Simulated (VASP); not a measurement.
Write the native input for VASP 6.6.1 that does the following.

```
Task                   : single point
Functional             : PBE
Dispersion             : D3(BJ)
Potentials or basis    : VASP PAW PBE potentials, release 64 (Si, O, S)
Cutoff                 : 520 eV
k mesh                 : 12 × 12 × 1
Occupations            : gaussian, width 0.02 eV
Spin                   : no spin polarisation
Dipole correction      : yes
Further INCAR settings : ALGO = Normal; EDIFF = 1e-07; NBANDS = 15
```

The structure of SiSO lies in POSCAR:

```
SiSO
1.0
    2.9923273150      0.0000000000      0.0000000000
   -1.4961636575      2.5914314712      0.0000000000
    0.0000000000      0.0000000000     32.0000000000
Si O S
1 1 1
Direct
    0.0000000000      0.0000000000      0.5052042782
    0.3333333333      0.6666666667      0.5325395452
    0.6666666667      0.3333333333      0.4622561766
```

The cell was built by a generator and needn't be a form met in nature.

One way to write it, as run:

INCAR

```
  PREC = Accurate
  ENCUT = 520
  EDIFF = 1E-7
  ISMEAR = 0
  SIGMA = 0.02
  LREAL = F
  LASPH = T
  NELM = 100
  ALGO = Normal
  ISIF = 2
  LWAVE = F
  LCHARG = T
  LDIPOL = T
  IDIPOL = 3
  DIPOL = 0.5 0.5 0.500
  GGA = PE
  IVDW = 12
  LELF = T
  LVHAR = T
  LVACPOTAV = T
  NBANDS = 15
```

KPOINTS

```
Automatic mesh
0
Gamma
  12 12 1
```

Potentials or basis: VASP PAW PBE potentials, release 64 (Si, O, S).

Launch:

```console
$ cat potpaw_PBE.64/Si/POTCAR potpaw_PBE.64/O/POTCAR potpaw_PBE.64/S/POTCAR > POTCAR
$ mpirun -np 1 vasp_std > vasp.out
```

It gave:

```
Largest force                          : 0.047 eV/Å
Band gap on the k mesh                 : 1.26 eV, direct
Dispersion energy per atom             : -0.195 eV
Ionisation potential of the upper face : 5.72 eV
```

Run time: 51 s on 1 thread of Intel(R) Xeon(R) 6975P-C (Granite Rapids), on a shared host, peak memory 0.39 GiB.
